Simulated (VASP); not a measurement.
OSZICAR of a VASP run on InN (space group F-43m):

**OSZICAR**
```
       N       E                     dE             d eps       ncg     rms          rms(c)
DAV:   1     0.115609465469E+03    0.11561E+03   -0.78757E+03   754   0.152E+03
DAV:   2    -0.348380312417E+01   -0.11909E+03   -0.11376E+03   859   0.333E+02
DAV:   3    -0.126588469378E+02   -0.91750E+01   -0.90753E+01   899   0.987E+01
DAV:   4    -0.128634175248E+02   -0.20457E+00   -0.20445E+00   851   0.163E+01
DAV:   5    -0.128718469813E+02   -0.84295E-02   -0.84293E-02  1016   0.299E+00    0.950E+00
DAV:   6    -0.107437554521E+02    0.21281E+01   -0.82966E+00  1131   0.490E+01    0.545E+00
DAV:   7    -0.107016798738E+02    0.42076E-01   -0.56293E-01   805   0.956E+00    0.219E+00
DAV:   8    -0.106895567259E+02    0.12123E-01   -0.98937E-02   884   0.303E+00    0.550E-01
DAV:   9    -0.106861837062E+02    0.33730E-02   -0.86989E-03  1184   0.179E+00    0.228E-01
DAV:  10    -0.106866846493E+02   -0.50094E-03   -0.16148E-03   794   0.354E-01    0.801E-02
DAV:  11    -0.106867289628E+02   -0.44313E-04   -0.62014E-05   965   0.720E-02    0.187E-02
DAV:  12    -0.106867291147E+02   -0.15188E-06   -0.25764E-05   874   0.560E-02    0.128E-02
DAV:  13    -0.106867281496E+02    0.96508E-06   -0.38885E-06   927   0.359E-02
   1 F= -.10686728E+02 E0= -.10686728E+02  d E =0.000000E+00
```

**Question.** Which electronic solver shows in the log?

**Answer.** It is blocked Davidson (ALGO = Normal, or the opening steps of other solvers). The INCAR had ALGO = Normal.

**Question.** Can the final energy be trusted as converged?

**Answer.** The calculation finished and met its thresholds. It stopped with EDIFF = 1E-6, NELM = 100 (PBE GGA, plane waves, VASP's PBE PAW potentials (set 64)).

The structure comes from a computed database's InN entry; how it stands against other phases isn't given here. The cell was not relaxed at this level. The run is one of a series of settings (ISMEAR = -5, SIGMA removed against the base run), some of them coarse on purpose.
